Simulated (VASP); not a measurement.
Input of a VASP 6.6.1 run:

File INCAR:

```
SYSTEM = CrAgF2
ALGO = Normal ; EDIFF = 1E-6
ENCUT = 520 ; GGA = PS
ISIF = 2 ; ISMEAR = -1
LASPH = .True. ; LCHARG = .True.
LDAU = .True. ; LDAUJ = 0.96 0 0
LDAUL = 2 -1 -1 ; LDAUPRINT = 1
LDAUTYPE = 1 ; LDAUU = 4.05 0 0
LELF = .True. ; LMAXMIX = 4
LREAL = .False. ; LVHAR = .True.
LWAVE = .False. ; NBANDS = 26
NELM = 150 ; PREC = Accurate
SIGMA = 0.1
```

Contents of KPOINTS:

```
k-points
0
Gamma
  10 10 10
  0 0 0
```

Contents of POSCAR:

```
CrAgF2
1.0
    3.1335330000      0.0000000000      0.0000000000
   -1.5667660000      2.7137240000      0.0000000000
    0.0000000000     -1.8091460000      6.4770180000
Cr F Ag
1 2 1
Direct
    0.5000000000      0.0000000000      0.5000000000
    0.1119000000      0.2238000000      0.3357000000
    0.8881000000      0.7762000000      0.6643000000
    0.0000000000      0.0000000000      0.0000000000
```

Potentials or basis: VASP PAW PBE potentials, release 64 (Cr_pv, F, Ag).

Launch:

```bash
$ cat potpaw_PBE.64/Cr_pv/POTCAR potpaw_PBE.64/F/POTCAR potpaw_PBE.64/Ag/POTCAR > POTCAR
$ mpirun -np 1 vasp_std > vasp.out
```

Q: Estimate the band gap on the k mesh.

A: None (metal or under the smearing width).

Q: What does it give for the largest force?

A: 1.108 eV/Å.

Q: What does it give for the pressure?

A: 1.5 GPa.

Forces on the atoms (eV/Å):
```
Cr   0.000  0.000  0.000
F    0.000  0.000  1.108
F    0.000  0.000 -1.108
Ag   0.000  0.000  0.000
```

Caveat: the PAW data sets were made with another functional, which shifts forces and pressure a little; an odd number of electrons without spin polarisation forces a metal; a magnetic or distorted state may lie lower; the run has no spin polarisation; U without spin polarisation on a metal has little footing. Spin polarisation is off, so any magnetic state and its effect on volume and gap are missing.

Time and hardware: the PBEsol+U single point behind this (4 atoms in its input) needed 2.1 min on one MPI rank of Intel Xeon Platinum 8559C (Emerald Rapids). The host was shared with other jobs, which can slow a run.
